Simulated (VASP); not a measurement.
```
F
1.0
    0.00000     1.71566     1.71566
    1.71566     0.00000     1.71566
    1.71566     1.71566     0.00000
F
1
Direct
  0.00000   0.00000   0.00000
```

Calculation: PBEsol GGA, VASP's PBE PAW potentials (set 64) (plane waves; VASP). Settings: no spin polarisation, 520 eV cut-off, 12×12×12 Γ-centred mesh, Gaussian smearing of 0.050 eV, potentials F.

Energy and stress use the plane-wave basis of the starting cell.

Problem. The ions, cell shape and volume are relaxed. Predict the relaxed structure.

Solution. 
```
F
1.0
    0.00000     1.65635     1.65635
    1.65635     0.00000     1.65635
    1.65635     1.65635     0.00000
F
1
Direct
  0.00000   0.00000   0.00000
```
Space group Fm-3m (225), at a tolerance of 0.03 Å.

Problem. How do energy and volume change from the first to the last step?

Solution. The energy (σ→0) changes by -21.6 meV/atom and the volume by -10.0 %, in 4 ionic steps.

The structure was generated: F was put into the fcc type (Fm-3m), a hypothetical phase: real solid fluorine consists of F₂ molecules. Magnetic states weren't tried. This run relaxes it. Symmetry was kept, so distortions that lower it aren't found.
